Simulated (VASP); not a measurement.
# Li(111): what the settings do to the work function, part 3 of 5

How far does the level below the vacuum of Li(111) depend on the numerical settings, and how far on the functional?

VASP 6.6.1, plane waves and PAW; the level of theory is named at each step.

So far. Step 5 (Another mesh, mesh points along a 9, k-mesh 9×9×1): Against the base run its depth below the vacuum changes by +0.08 eV and the energy by +0.1 meV an atom.

## Step 8: Another vacuum, vacuum width 8

Level of this step: PBEsol; plane waves and PAW (Li) (VASP).

INCAR

```
SYSTEM = Li
PREC = Normal
ENCUT = 350
EDIFF = 1E-06
NELM = 120
ISMEAR = 1
SIGMA = 0.1
LREAL = .FALSE.
ALGO = Normal
GGA = PS
NBANDS = 16
LORBIT = 11
LWAVE = .FALSE.
LCHARG = .FALSE.
KPAR = 4
IDIPOL = 3
LDIPOL = .TRUE.
DIPOL = 0.5 0.5 0.5
LVHAR = .TRUE.
LVACPOTAV = .TRUE.
```

POSCAR

```
Li
1.0
    4.9356053327      0.0000000000      0.0000000000
    2.4678026663      4.2743596012      0.0000000000
    0.0000000000      0.0000000000     18.0747621974
Li
11
Direct
    0.6666666667      0.6666666667      0.2213030499
    0.0000000000      0.0000000000      0.2770424399
    0.3333333333      0.3333333333      0.3327818299
    0.6666666667      0.6666666667      0.3885212199
    0.0000000000      0.0000000000      0.4442606100
    0.3333333333      0.3333333333      0.5000000000
    0.6666666667      0.6666666667      0.5557393900
    0.0000000000      0.0000000000      0.6114787801
    0.3333333333      0.3333333333      0.6672181701
    0.6666666667      0.6666666667      0.7229575601
    0.0000000000      0.0000000000      0.7786969501
```

KPOINTS

```
Automatic mesh
0
Gamma
6 6 1
0 0 0
```

The projector-augmented-wave data sets are Li (PBE family, release 64).

Command:

```
mpirun -np 4 vasp_std
```

What it wrote:

```text
[... set-up lines as in an earlier step ...]
 entering main loop
       N       E                     dE             d eps       ncg     rms          rms(c)
DAV:   1    -0.104411399809E+02   -0.10441E+02   -0.19057E+03   224   0.291E+02
DAV:   2    -0.216596287156E+02   -0.11218E+02   -0.10088E+02   296   0.378E+01
DAV:   3    -0.222413023081E+02   -0.58167E+00   -0.57828E+00   320   0.883E+00
DAV:   4    -0.222618177224E+02   -0.20515E-01   -0.20513E-01   280   0.187E+00
[...]
DAV:  15    -0.200141210825E+02   -0.22876E-04   -0.39871E-05   280   0.200E-02    0.263E-03
DAV:  16    -0.200141304991E+02   -0.94166E-05   -0.21059E-05   280   0.175E-02    0.869E-04
DAV:  17    -0.200141303856E+02    0.11353E-06   -0.12542E-06   288   0.338E-03
 [... a notice as in an earlier step ...]

   1 F= -.20014130E+02 E0= -.20013231E+02  d E =-.269903E-02
 [... a notice as in an earlier step ...]
```

Run time: 5.4 s. Hardware: 4 MPI ranks of Intel Xeon 6975P-C (Granite Rapids), shared host; peak memory 0.8 GiB; 20 s of CPU time.

Parts of OUTCAR (step 8):

```text
  Total       -1.2965640     -1.2965640     -1.1332451      0.0000000     -0.0000000     -0.0000000
  in kB       -5.4477915     -5.4477915     -4.7615720      0.0000000     -0.0000000     -0.0000000
  external PRESSURE =      -5.2190517 kB  Pullay stress =       0.0000000 kB

 POSITION                                       TOTAL-FORCE (eV/Angst)
 -----------------------------------------------------------------------------------
      4.93561      2.84957      4.00000         0.000000     -0.000000      0.040774
      0.00000      0.00000      5.00748         0.000000      0.000000      0.207118
      2.46780      1.42479      6.01495         0.000000      0.000000     -0.092998
      4.93561      2.84957      7.02243         0.000000      0.000000     -0.083064
      0.00000      0.00000      8.02990         0.000000     -0.000000      0.003921
      2.46780      1.42479      9.03738         0.000000      0.000000      0.000000
      4.93561      2.84957     10.04486         0.000000      0.000000     -0.003921
      0.00000      0.00000     11.05233         0.000000      0.000000      0.083064
      2.46780      1.42479     12.05981         0.000000     -0.000000      0.092998
      4.93561      2.84957     13.06729        -0.000000      0.000000     -0.207118
      0.00000      0.00000     14.07476        -0.000000      0.000000     -0.040774
 -----------------------------------------------------------------------------------
    total drift:                                0.000000      0.000000      0.000000

  FREE ENERGIE OF THE ION-ELECTRON SYSTEM (eV)
  ---------------------------------------------------
  free  energy   TOTEN  =       -20.0141303856 eV

  energy  without entropy=      -20.0114313526  energy(sigma->0) =      -20.01323071

[... 1 part as in an earlier step ...]

[... 2 further parts left out ...]
[key lines of the parts left out:]
E-fermi :  -0.7221
```

The program found no flat vacuum in this gap and printed no vacuum level, so no level below the vacuum can be given.

## Step 9: Another vacuum, vacuum width 24

INCAR is that of step 8.

POSCAR

```
Li
1.0
    4.9356053327      0.0000000000      0.0000000000
    2.4678026663      4.2743596012      0.0000000000
    0.0000000000      0.0000000000     34.0747621974
Li
11
Direct
    0.6666666667      0.6666666667      0.3521668011
    0.0000000000      0.0000000000      0.3817334408
    0.3333333333      0.3333333333      0.4113000806
    0.6666666667      0.6666666667      0.4408667204
    0.0000000000      0.0000000000      0.4704333602
    0.3333333333      0.3333333333      0.5000000000
    0.6666666667      0.6666666667      0.5295666398
    0.0000000000      0.0000000000      0.5591332796
    0.3333333333      0.3333333333      0.5886999194
    0.6666666667      0.6666666667      0.6182665592
    0.0000000000      0.0000000000      0.6478331989
```

KPOINTS is that of step 8.

Command:

```
mpirun -np 4 vasp_std
```

What it wrote:

```text
[... set-up lines as in an earlier step ...]
 entering main loop
       N       E                     dE             d eps       ncg     rms          rms(c)
DAV:   1    -0.152495320509E+01   -0.15250E+01   -0.17879E+03   224   0.268E+02
DAV:   2    -0.211144996289E+02   -0.19590E+02   -0.17950E+02   352   0.464E+01
DAV:   3    -0.222047916318E+02   -0.10903E+01   -0.10694E+01   280   0.117E+01
DAV:   4    -0.222626454414E+02   -0.57854E-01   -0.57830E-01   352   0.309E+00
[...]
DAV:  20    -0.200187925738E+02   -0.25640E-05   -0.10761E-07   264   0.963E-04    0.206E-04
DAV:  21    -0.200187946214E+02   -0.20476E-05   -0.12293E-07   280   0.684E-04    0.373E-05
DAV:  22    -0.200187948276E+02   -0.20621E-06   -0.93896E-09   248   0.317E-04
   1 F= -.20018795E+02 E0= -.20018491E+02  d E =-.911431E-03
```

It took 13 s on 4 MPI ranks; peak memory 1.2 GiB.

From OUTCAR (step 9):

```text
  Total       -1.2504994     -1.2504994     -1.2203741      0.0000000     -0.0000000      0.0000000
  in kB       -2.7870821     -2.7870821     -2.7199396      0.0000000     -0.0000000      0.0000000
  external PRESSURE =      -2.7647013 kB  Pullay stress =       0.0000000 kB

 POSITION                                       TOTAL-FORCE (eV/Angst)
 -----------------------------------------------------------------------------------
      4.93561      2.84957     12.00000        -0.000000     -0.000000      0.044769
      0.00000      0.00000     13.00748        -0.000000      0.000000      0.206499
      2.46780      1.42479     14.01495         0.000000     -0.000000     -0.093714
      4.93561      2.84957     15.02243         0.000000     -0.000000     -0.087550
      0.00000      0.00000     16.02990         0.000000     -0.000000      0.010342
      2.46780      1.42479     17.03738         0.000000     -0.000000     -0.000000
      4.93561      2.84957     18.04486         0.000000     -0.000000     -0.010342
      0.00000      0.00000     19.05233         0.000000     -0.000000      0.087550
      2.46780      1.42479     20.05981         0.000000     -0.000000      0.093714
      4.93561      2.84957     21.06729         0.000000     -0.000000     -0.206499
      0.00000      0.00000     22.07476         0.000000     -0.000000     -0.044769
 -----------------------------------------------------------------------------------
    total drift:                                0.000000      0.000000      0.000000

  FREE ENERGIE OF THE ION-ELECTRON SYSTEM (eV)
  ---------------------------------------------------
  free  energy   TOTEN  =       -20.0187948276 eV

  energy  without entropy=      -20.0178833963  energy(sigma->0) =      -20.01849102

[... 1 part as in an earlier step ...]

[... 2 further parts left out ...]
[key lines of the parts left out:]
E-fermi :  -1.6795
```

Against the base run its depth below the vacuum changes by -0.00 eV and the energy by -0.0 meV an atom.

## Step 10: Comparing the runs

Times are for 4 MPI ranks of Intel Xeon 6975P-C (Granite Rapids), shared host. The series side by side:

```csv
no.,vacuum width,electronic cycles,pressure (GPa),time,memory (GiB)
1,5,15,-0.6963,4.4 s,0.71
2,8,17,-0.5219,5.4 s,0.8
3,24,22,-0.2765,13 s,1.2
```

## Step 11: A lower cutoff, ENCUT 210

A lower cutoff is cheaper, and the test is whether a potential difference survives it better than the total energy.

INCAR, as its differences from that of step 9:

```diff
@@ -2,3 +2,3 @@
 PREC = Normal
-ENCUT = 350
+ENCUT = 210
 EDIFF = 1E-06
```

POSCAR

```
Li
1.0
    4.9356053327      0.0000000000      0.0000000000
    2.4678026663      4.2743596012      0.0000000000
    0.0000000000      0.0000000000     28.0747621974
Li
11
Direct
    0.6666666667      0.6666666667      0.3205726174
    0.0000000000      0.0000000000      0.3564580939
    0.3333333333      0.3333333333      0.3923435704
    0.6666666667      0.6666666667      0.4282290470
    0.0000000000      0.0000000000      0.4641145235
    0.3333333333      0.3333333333      0.5000000000
    0.6666666667      0.6666666667      0.5358854765
    0.0000000000      0.0000000000      0.5717709530
    0.3333333333      0.3333333333      0.6076564296
    0.6666666667      0.6666666667      0.6435419061
    0.0000000000      0.0000000000      0.6794273826
```

KPOINTS is that of step 9.

Command:

```
mpirun -np 4 vasp_std
```

What it wrote:

```text
[... set-up lines as in an earlier step ...]
 entering main loop
       N       E                     dE             d eps       ncg     rms          rms(c)
DAV:   1    -0.938874204552E+01   -0.93887E+01   -0.15531E+03   224   0.192E+02
DAV:   2    -0.215193232786E+02   -0.12131E+02   -0.11170E+02   320   0.363E+01
DAV:   3    -0.222218724608E+02   -0.70255E+00   -0.69771E+00   304   0.930E+00
DAV:   4    -0.222545064179E+02   -0.32634E-01   -0.32632E-01   328   0.230E+00
[...]
DAV:  20    -0.200094364486E+02   -0.50076E-05   -0.31997E-07   296   0.108E-03    0.198E-04
DAV:  21    -0.200094416634E+02   -0.52148E-05   -0.49016E-07   224   0.990E-04    0.468E-05
DAV:  22    -0.200094418635E+02   -0.20008E-06   -0.10312E-08   280   0.302E-04
 [... a notice as in an earlier step ...]

   1 F= -.20009442E+02 E0= -.20009135E+02  d E =-.921552E-03
```

Run time: 5 s. Hardware: 4 MPI ranks; peak memory 0.65 GiB.

From OUTCAR (step 11):

```text
  Total       -1.2729035     -1.2729035     -1.2450904      0.0000000      0.0000000      0.0000000
  in kB       -3.4433287     -3.4433287     -3.3680917      0.0000000      0.0000000      0.0000000
  external PRESSURE =      -3.4182497 kB  Pullay stress =       0.0000000 kB

 POSITION                                       TOTAL-FORCE (eV/Angst)
 -----------------------------------------------------------------------------------
      4.93561      2.84957      9.00000        -0.000000     -0.000000      0.042992
      0.00000      0.00000     10.00748         0.000000     -0.000000      0.205694
      2.46780      1.42479     11.01495        -0.000000     -0.000000     -0.094324
      4.93561      2.84957     12.02243        -0.000000     -0.000000     -0.087385
      0.00000      0.00000     13.02990        -0.000000     -0.000000      0.010224
      2.46780      1.42479     14.03738        -0.000000     -0.000000     -0.000000
      4.93561      2.84957     15.04486         0.000000     -0.000000     -0.010224
      0.00000      0.00000     16.05233        -0.000000     -0.000000      0.087385
      2.46780      1.42479     17.05981         0.000000      0.000000      0.094324
      4.93561      2.84957     18.06729         0.000000      0.000000     -0.205694
      0.00000      0.00000     19.07476         0.000000      0.000000     -0.042992
 -----------------------------------------------------------------------------------
    total drift:                                0.000000      0.000000      0.000000

  FREE ENERGIE OF THE ION-ELECTRON SYSTEM (eV)
  ---------------------------------------------------
  free  energy   TOTEN  =       -20.0094418635 eV

  energy  without entropy=      -20.0085203114  energy(sigma->0) =      -20.00913468

[... 1 part as in an earlier step ...]

[... 2 further parts left out ...]
[key lines of the parts left out:]
E-fermi :  -1.4442
```

Numbers from this step:

```yaml
free_energy_toten: -20.01 eV
energy_at_zero_smearing: -20.01 eV
fermi_energy: -1.444 eV
vacuum_levels: 1.333, 1.333 eV
```

Against the base run its depth below the vacuum changes by -0.00 eV and the energy by +0.8 meV an atom.

## Step 12: A lower cutoff, ENCUT 280

INCAR, as its differences from that of step 11:

```diff
@@ -2,3 +2,3 @@
 PREC = Normal
-ENCUT = 210
+ENCUT = 280
 EDIFF = 1E-06
```

POSCAR is that of step 11.

KPOINTS is that of step 11.

Command:

```
mpirun -np 4 vasp_std
```

What it wrote:

```text
[... set-up lines as in an earlier step ...]
 entering main loop
       N       E                     dE             d eps       ncg     rms          rms(c)
DAV:   1    -0.560406739105E+01   -0.56041E+01   -0.16798E+03   224   0.235E+02
DAV:   2    -0.211970446985E+02   -0.15593E+02   -0.14336E+02   352   0.418E+01
DAV:   3    -0.222154522685E+02   -0.10184E+01   -0.10058E+01   288   0.112E+01
DAV:   4    -0.222645896990E+02   -0.49137E-01   -0.49115E-01   360   0.275E+00
[...]
DAV:  20    -0.200183732271E+02   -0.50139E-05   -0.30034E-07   240   0.110E-03    0.203E-04
DAV:  21    -0.200183783029E+02   -0.50758E-05   -0.46237E-07   224   0.979E-04    0.430E-05
DAV:  22    -0.200183784994E+02   -0.19648E-06   -0.95669E-09   256   0.305E-04
 [... a notice as in an earlier step ...]

   1 F= -.20018378E+02 E0= -.20018074E+02  d E =-.912201E-03
```

It took 7 s on 4 MPI ranks; peak memory 0.79 GiB.

From OUTCAR (step 12):

```text
  Total       -1.2497699     -1.2497699     -1.2204248      0.0000000      0.0000000      0.0000000
  in kB       -3.3807502     -3.3807502     -3.3013689      0.0000000      0.0000000      0.0000000
  external PRESSURE =      -3.3542898 kB  Pullay stress =       0.0000000 kB

 POSITION                                       TOTAL-FORCE (eV/Angst)
 -----------------------------------------------------------------------------------
      4.93561      2.84957      9.00000        -0.000000      0.000000      0.044668
      0.00000      0.00000     10.00748        -0.000000     -0.000000      0.206566
      2.46780      1.42479     11.01495        -0.000000     -0.000000     -0.093769
      4.93561      2.84957     12.02243        -0.000000     -0.000000     -0.087585
      0.00000      0.00000     13.02990        -0.000000     -0.000000      0.010349
      2.46780      1.42479     14.03738         0.000000     -0.000000     -0.000000
      4.93561      2.84957     15.04486         0.000000      0.000000     -0.010349
      0.00000      0.00000     16.05233         0.000000      0.000000      0.087585
      2.46780      1.42479     17.05981         0.000000      0.000000      0.093769
      4.93561      2.84957     18.06729         0.000000     -0.000000     -0.206566
      0.00000      0.00000     19.07476         0.000000     -0.000000     -0.044668
 -----------------------------------------------------------------------------------
    total drift:                                0.000006      0.000003     -0.000004

  FREE ENERGIE OF THE ION-ELECTRON SYSTEM (eV)
  ---------------------------------------------------
  free  energy   TOTEN  =       -20.0183784994 eV

  energy  without entropy=      -20.0174662980  energy(sigma->0) =      -20.01807443

[... 1 part as in an earlier step ...]

[... 2 further parts left out ...]
[key lines of the parts left out:]
E-fermi :  -1.4448
```

This step gave:

```
free energy (TOTEN)                        : -20.02 eV
energy at zero smearing                    : -20.02 eV
Fermi energy                               : -1.445 eV
work functions of the upper and lower face : 2.778, 2.778 eV
highest filled level below the vacuum      : 2.778 eV
```

Against the base run its depth below the vacuum changes by -0.00 eV and the energy by +0.0 meV an atom.

## Step 13: Another smearing width, SIGMA 0.02

The width trades sharpness at the Fermi level against the mesh needed.

INCAR, as its differences from that of step 12:

```diff
@@ -2,3 +2,3 @@
 PREC = Normal
-ENCUT = 280
+ENCUT = 350
 EDIFF = 1E-06
@@ -6,3 +6,3 @@
 ISMEAR = 1
-SIGMA = 0.1
+SIGMA = 0.02
 LREAL = .FALSE.
```

POSCAR is that of step 12.

KPOINTS is that of step 12.

Command:

```
mpirun -np 4 vasp_std
```

What it wrote:

```text
[... set-up lines as in an earlier step ...]
 entering main loop
       N       E                     dE             d eps       ncg     rms          rms(c)
DAV:   1    -0.547080602553E+01   -0.54708E+01   -0.18534E+03   224   0.274E+02
DAV:   2    -0.212886892106E+02   -0.15818E+02   -0.14522E+02   336   0.442E+01
DAV:   3    -0.222191279963E+02   -0.93044E+00   -0.91911E+00   304   0.110E+01
DAV:   4    -0.222643906890E+02   -0.45263E-01   -0.45255E-01   368   0.274E+00
[...]
DAV:  20    -0.200162892288E+02   -0.43987E-05   -0.27408E-07   256   0.112E-03    0.147E-04
DAV:  21    -0.200162921188E+02   -0.28900E-05   -0.26218E-07   208   0.820E-04    0.345E-05
DAV:  22    -0.200162922120E+02   -0.93212E-07   -0.54324E-09   264   0.248E-04
 [... a notice as in an earlier step ...]

   1 F= -.20016292E+02 E0= -.20015864E+02  d E =-.128435E-02
```

Elapsed: 11 s, on 4 MPI ranks; peak memory 1 GiB.

From OUTCAR (step 13):

```text
  Total       -1.2020793     -1.2020793     -1.2916562      0.0000000      0.0000000      0.0000000
  in kB       -3.2517423     -3.2517423     -3.4940567      0.0000000      0.0000000      0.0000000
  external PRESSURE =      -3.3325138 kB  Pullay stress =       0.0000000 kB

 POSITION                                       TOTAL-FORCE (eV/Angst)
 -----------------------------------------------------------------------------------
      4.93561      2.84957      9.00000        -0.000000      0.000000      0.046689
      0.00000      0.00000     10.00748         0.000000      0.000000      0.210994
      2.46780      1.42479     11.01495        -0.000000     -0.000000     -0.094038
      4.93561      2.84957     12.02243        -0.000000     -0.000000     -0.084305
      0.00000      0.00000     13.02990        -0.000000     -0.000000      0.012731
      2.46780      1.42479     14.03738        -0.000000     -0.000000     -0.000000
      4.93561      2.84957     15.04486        -0.000000     -0.000000     -0.012731
      0.00000      0.00000     16.05233        -0.000000     -0.000000      0.084305
      2.46780      1.42479     17.05981         0.000000      0.000000      0.094038
      4.93561      2.84957     18.06729        -0.000000     -0.000000     -0.210994
      0.00000      0.00000     19.07476         0.000000     -0.000000     -0.046689
 -----------------------------------------------------------------------------------
    total drift:                                0.000000      0.000000      0.000000

  FREE ENERGIE OF THE ION-ELECTRON SYSTEM (eV)
  ---------------------------------------------------
  free  energy   TOTEN  =       -20.0162922120 eV

  energy  without entropy=      -20.0150078599  energy(sigma->0) =      -20.01586409

[... 2 parts as in an earlier step ...]

[... 1 further part left out ...]
[key lines of the parts left out:]
E-fermi :  -1.4196
```

This step gave:

```yaml
fermi_energy: -1.420 eV
vacuum_levels: 1.329, 1.329 eV
work_functions_of_the_upper_and_lower_face: 2.749, 2.749 eV
highest_filled_level_below_the_vacuum: 2.749 eV
```

Against the base run its depth below the vacuum changes by -0.03 eV and the energy by +0.2 meV an atom.

(Part 3 of 5 ends here.)

[Lines on the potential files, build, host, timing and source positions are cut from VASP's logs without a mark.]

[Logs are printed without paths, hosts, clocks, repeated set-up lines and the standing remarks that a program may print on its own settings, such as how far it seeks lower states.]

[Hosts, paths, dates, database ids (printed as entryN), source tags and the programs' standing remarks are cut or masked in the printed files.]

[Runs that stopped without an error message from VASP are left out.]

[In band tables of VASP the shares of atoms and orbitals are scaled to a sum of 1 inside the atoms' spheres.]
